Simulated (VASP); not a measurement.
Write the native input for VASP 6.6.1 that does the following.

```
Task                   : single point
Functional             : PBE
Potentials or basis    : VASP PAW PBE potentials, release 64 (Be, Ge_d)
Cutoff                 : 520 eV
k mesh                 : 4 × 4 × 4
Occupations            : gaussian, width 0.1 eV
Spin                   : no spin polarisation
Dipole correction      : no
Further INCAR settings : ALGO = Normal; EDIFF = 1e-06; NBANDS = 22
```

The structure of Be6Ge lies in POSCAR:

```
Be6Ge
1.0
    3.8864510700      0.0000000000      0.0000000000
    0.0000000000      3.8864510700      0.0000000000
    0.0000000000      0.0000000000      3.8864510700
Be Ge
6 1
Direct
    0.7983171900      0.5000000000      0.5000000000
    0.2016828100      0.5000000000      0.5000000000
    0.5000000000      0.5000000000      0.7983171900
    0.5000000000      0.5000000000      0.2016828100
    0.5000000000      0.2016828100      0.5000000000
    0.5000000000      0.7983171900      0.5000000000
    0.0000000000      0.0000000000      0.0000000000
```

The cell was built by a generator and needn't be a form met in nature.

The cell isn't the ideal one: species swapped into the EuB6 type (Pm-3m, No. 221).

One way to write it, as run:

INCAR

```
PREC = Accurate
ENCUT = 520
EDIFF = 1E-6
ISMEAR = 0
SIGMA = 0.1
LREAL = F
LASPH = T
NELM = 80
ALGO = Normal
ISIF = 2
LWAVE = F
LCHARG = F
GGA = PE
NBANDS = 22
```

KPOINTS

```
regular mesh
0
Gamma
  4 4 4
```

Potentials or basis: VASP PAW PBE potentials, release 64 (Be, Ge_d).

Command:

```console
$ cat potpaw_PBE.64/Be/POTCAR potpaw_PBE.64/Ge_d/POTCAR > POTCAR
$ mpirun -np 1 vasp_std > vasp.out
```

It gave:

```
Pressure               : 96.2 GPa
Largest force          : 4.795 eV/Å
Band gap on the k mesh : none (metal or under the smearing width)
```

Caveat: the k mesh is coarse (spacing up to 0.40 Å⁻¹), so the values aren't converged; the pressure on the cell as given is tens of GPa; forces of over 1 eV/Å show positions far from the minimum, so gaps and moduli don't describe the material at rest.

It took 14 s on 1 thread of Intel(R) Xeon(R) 6975P-C (Granite Rapids), with other jobs on the host, peak memory 0.15 GiB.
